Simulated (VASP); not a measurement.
Output of a VASP run:

OSZICAR:
```
       N       E                     dE             d eps       ncg     rms          rms(c)
DAV:   1     0.226597740991E+02    0.22660E+02   -0.35192E+03   472   0.789E+02
DAV:   2    -0.697288673534E+01   -0.29633E+02   -0.27434E+02   600   0.962E+01
DAV:   3    -0.796713756258E+01   -0.99425E+00   -0.99425E+00   536   0.248E+01
DAV:   4    -0.797046666055E+01   -0.33291E-02   -0.33291E-02   704   0.166E+00
DAV:   5    -0.797047117198E+01   -0.45114E-05   -0.45114E-05   544   0.534E-02    0.282E+00
DAV:   6    -0.769388430768E+01    0.27659E+00   -0.58016E-01   504   0.349E+00    0.175E+00
DAV:   7    -0.764546048454E+01    0.48424E-01   -0.22713E-01   600   0.236E+00    0.866E-01
DAV:   8    -0.764369127821E+01    0.17692E-02   -0.99859E-03   528   0.730E-01    0.187E-01
DAV:   9    -0.764365140221E+01    0.39876E-04   -0.14475E-04   616   0.894E-02    0.113E-01
DAV:  10    -0.764366883278E+01   -0.17431E-04   -0.16273E-04   576   0.734E-02    0.254E-02
DAV:  11    -0.764366508245E+01    0.37503E-05   -0.20751E-05   544   0.223E-02    0.844E-03
DAV:  12    -0.764366533610E+01   -0.25365E-06   -0.12970E-06   600   0.721E-03    0.167E-03
DAV:  13    -0.764366530174E+01    0.34359E-07   -0.18874E-08   304   0.118E-03
   1 F= -.76436653E+01 E0= -.76436653E+01  d E =-.203039E-16
```

**OUTCAR**
```
------------------------ aborting loop because EDIFF is reached ----------------------------------------
  FORCE on cell =-STRESS in cart. coord.  units (eV):
  Direction    XX          YY          ZZ          XY          YZ          ZX
  --------------------------------------------------------------------------------------
  Total       -0.8789986     -0.8789986     -0.8789986     -0.0000000      0.0000000     -0.0000000
  in kB      -32.7241913    -32.7241913    -32.7241913     -0.0000000      0.0000000     -0.0000000
  external PRESSURE =     -32.7241913 kB  Pullay stress =       0.0000000 kB
  volume of cell :       43.04
      direct lattice vectors                 reciprocal lattice vectors
     0.000000000  2.781420281  2.781420281    -0.179764275  0.179764275  0.179764275
     2.781420281  0.000000000  2.781420281     0.179764275 -0.179764275  0.179764275
     2.781420281  2.781420281  0.000000000     0.179764275  0.179764275 -0.179764275
 POSITION                                       TOTAL-FORCE (eV/Angst)
 -----------------------------------------------------------------------------------
      0.00000      0.00000      0.00000        -0.000000     -0.000000      0.000000
      2.78142      2.78142      2.78142         0.000000      0.000000      0.000000
 -----------------------------------------------------------------------------------
    total drift:                               -0.000000     -0.000000      0.000000
  FREE ENERGIE OF THE ION-ELECTRON SYSTEM (eV)
  ---------------------------------------------------
  free  energy   TOTEN  =        -7.6436653017 eV

  energy  without entropy=       -7.6436653017  energy(sigma->0) =       -7.64366530
```
(Selected blocks of OUTCAR.)

### POSCAR
```
MgSe
1
    0.0000000000     2.7814202806     2.7814202806
    2.7814202806     0.0000000000     2.7814202806
    2.7814202806     2.7814202806     0.0000000000
Mg Se
1 1
Direct
  0.0000000000   0.0000000000   1.0000000000
  0.5000000000   0.5000000000   0.5000000000
```

Q: Reconstruct the remaining input files.

A: This is not unique; one that fits is the input of the run itself, AM05 GGA, plane waves, VASP's PBE PAW potentials (set 64).

### INCAR
```
SYSTEM = MgSe
PREC = Accurate; ENCUT = 520; LREAL = .FALSE.
LASPH = .TRUE.
EDIFF = 1E-7; NELM = 100; ALGO = Normal
LMAXMIX = 4
ISMEAR = 0; SIGMA = 0.05
GGA = AM
ISIF = 2
LWAVE = .FALSE.; LCHARG = .FALSE.
```

File KPOINTS:
```
Automatic mesh
0
Gamma
8 8 8
0 0 0
```

POTCAR, in this order: Mg Se (PBE.64 set). Program: vasp_std.

The compound is MgSe in the rock salt structure. This cell is one point of a volume scan, at 1.06 of the reference volume.
